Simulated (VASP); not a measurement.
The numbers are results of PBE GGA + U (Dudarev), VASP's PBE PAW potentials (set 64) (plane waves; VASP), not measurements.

VASP ran on this input.

File KPOINTS:
```
Automatic mesh
0
Gamma
12 12 12
0 0 0
```

**POSCAR**
```
NiO
1
    0.0000000000     2.0987943568     2.0987943568
    2.0987943568     0.0000000000     2.0987943568
    2.0987943568     2.0987943568    -0.0000000000
Ni O
1 1
Direct
  0.0000000000   0.0000000000   0.0000000000
  0.5000000000   0.5000000000   0.5000000000
```

### INCAR
```
ALGO=Normal
EDIFF=1E-7
ENCUT=520
GGA=PE
GGA_COMPAT=F
ISMEAR=-5
ISPIN=2
LASPH=T
LCHARG=T
LDAU=T
LDAUJ=0 0
LDAUL=2 -1
LDAUPRINT=1
LDAUTYPE=2
LDAUU=6.2 0
LMAXMIX=4
LORBIT=10
LREAL=F
LWAVE=F
NELM=100
PREC=Accurate
SYSTEM=NiO
```

POTCAR, in this order: Ni O (PBE.64 set). Program: vasp_std. The INCAR's line for the spin-polarised start is left out here.

The resulting files:

OSZICAR:
```
       N       E                     dE             d eps       ncg     rms          rms(c)
DAV:   1     0.895689797617E+02    0.89569E+02   -0.83145E+03  3840   0.161E+03
DAV:   2    -0.387385535598E+01   -0.93443E+02   -0.82961E+02  4069   0.283E+02
DAV:   3    -0.957457394116E+01   -0.57007E+01   -0.56014E+01  4149   0.818E+01
DAV:   4    -0.963022483983E+01   -0.55651E-01   -0.55618E-01  4147   0.797E+00
DAV:   5    -0.963122691721E+01   -0.10021E-02   -0.10025E-02  4135   0.108E+00    0.154E+01
DAV:   6    -0.972346851481E+01   -0.92242E-01   -0.19606E+01  4585   0.979E+01    0.183E+01
DAV:   7    -0.983238436893E+01   -0.10892E+00   -0.15607E+00  3974   0.341E+01    0.901E+00
DAV:   8    -0.100572858594E+02   -0.22490E+00   -0.26390E-01  4571   0.648E+00    0.579E+00
DAV:   9    -0.101595053440E+02   -0.10222E+00   -0.72213E-02  5032   0.972E+00    0.524E-01
DAV:  10    -0.101652595811E+02   -0.57542E-02   -0.30873E-02  4935   0.313E+00    0.482E-01
DAV:  11    -0.101652206914E+02    0.38890E-04   -0.28508E-03  4735   0.126E+00    0.131E-01
DAV:  12    -0.101655773888E+02   -0.35670E-03   -0.30738E-04  4009   0.552E-01    0.424E-02
DAV:  13    -0.101656471470E+02   -0.69758E-04   -0.10474E-04  4913   0.217E-01    0.140E-02
DAV:  14    -0.101656512150E+02   -0.40681E-05   -0.22894E-05  4973   0.804E-02    0.934E-03
DAV:  15    -0.101656515406E+02   -0.32558E-06   -0.18147E-06  4049   0.217E-02    0.416E-03
DAV:  16    -0.101656515045E+02    0.36110E-07   -0.13964E-07  2549   0.402E-03
   1 F= -.10165652E+02 E0= -.10165652E+02  d E =0.000000E+00  mag=     2.0000
```

### OUTCAR
```
------------------------ aborting loop because EDIFF is reached ----------------------------------------
  FORCE on cell =-STRESS in cart. coord.  units (eV):
  Direction    XX          YY          ZZ          XY          YZ          ZX
  --------------------------------------------------------------------------------------
  Total       -0.0049327     -0.0049327     -0.0049327      0.0000000      0.0000000      0.0000000
  in kB       -0.4274173     -0.4274173     -0.4274173      0.0000000      0.0000000      0.0000000
  external PRESSURE =      -0.4274173 kB  Pullay stress =       0.0000000 kB
  volume of cell :       18.49
      direct lattice vectors                 reciprocal lattice vectors
     0.000000000  2.098794357  2.098794357    -0.238232011  0.238232011  0.238232011
     2.098794357  0.000000000  2.098794357     0.238232011 -0.238232011  0.238232011
     2.098794357  2.098794357  0.000000000     0.238232011  0.238232011 -0.238232011
 POSITION                                       TOTAL-FORCE (eV/Angst)
 -----------------------------------------------------------------------------------
      0.00000      0.00000      0.00000         0.000000     -0.000000      0.000000
      2.09879      2.09879      2.09879        -0.000000      0.000000     -0.000000
 -----------------------------------------------------------------------------------
    total drift:                                0.000000     -0.000000     -0.000000
  FREE ENERGIE OF THE ION-ELECTRON SYSTEM (eV)
  ---------------------------------------------------
  free  energy   TOTEN  =       -10.1656515045 eV

  energy  without entropy=      -10.1656515045  energy(sigma->0) =      -10.16565150

 total charge

# of ion       s       p       d       tot
------------------------------------------
    1        0.340   0.415   8.212   8.967
    2        1.547   3.476   0.000   5.023
--------------------------------------------------
tot          1.887   3.890   8.212  13.990

 magnetization (x)

# of ion       s       p       d       tot
------------------------------------------
    1        0.012   0.013   1.800   1.824
    2        0.017   0.152   0.000   0.169
--------------------------------------------------
tot          0.029   0.165   1.800   1.994
```
(Selected blocks of OUTCAR.)

### OUTCAR
```
 val. band max:        6.5996385904   @ k =   0.5000   0.0000   0.0000

 cond. band min:       9.1478917398   @ k =   0.0000   0.0000   0.0000


 Fermi energy:         6.6240984343

 spin component 1

 k-point     1 :       0.0000    0.0000    0.0000
  band No.  band energies     occupation
      1     -12.1345      1.00000
      2       0.4897      1.00000
      3       0.4897      1.00000
      4       1.6052      1.00000
      5       1.6053      1.00000
      6       1.6053      1.00000
      7       5.2383      1.00000
      8       5.2383      1.00000
      9       5.2383      1.00000
     10       9.2516      0.00000
     11      24.4272      0.00000
     12      24.4272      0.00000
     13      24.4272      0.00000

 k-point     2 :       0.0833    0.0000    0.0000
  band No.  band energies     occupation
      1     -12.0546      1.00000
      2       0.4019      1.00000
      3       0.4020      1.00000
      4       1.5301      1.00000
      5       1.6232      1.00000
      6       1.6233      1.00000
      7       4.8029      1.00000
      8       5.3512      1.00000
      9       5.3513      1.00000
     10       9.7863      0.00000
     11      22.7195      0.00000
     12      24.4128      0.00000
     13      24.4128      0.00000

 k-point     3 :       0.1667    0.0000    0.0000
  band No.  band energies     occupation
      1     -11.8280      1.00000
      2       0.1659      1.00000
      3       0.1659      1.00000
      4       1.2351      1.00000
      5       1.6938      1.00000
      6       1.6939      1.00000
      7       4.0489      1.00000
      8       5.6366      1.00000
      9       5.6366      1.00000
     10      10.8972      0.00000
     11      20.7952      0.00000
     12      24.0794      0.00000
     13      24.0794      0.00000

 k-point     4 :       0.2500    0.0000    0.0000
  band No.  band energies     occupation
      1     -11.4966      1.00000
...
```

The run has a spin-polarised start. The order is ferromagnetic, the only one that a cell with one Ni atom can hold between Ni sites. NiO's ground state is antiferromagnetic, so the energy, gap and moments here belong to a higher state.

The structure comes from a computed database's NiO entry (Fm-3m); how it stands against other phases isn't given here. It was relaxed first.
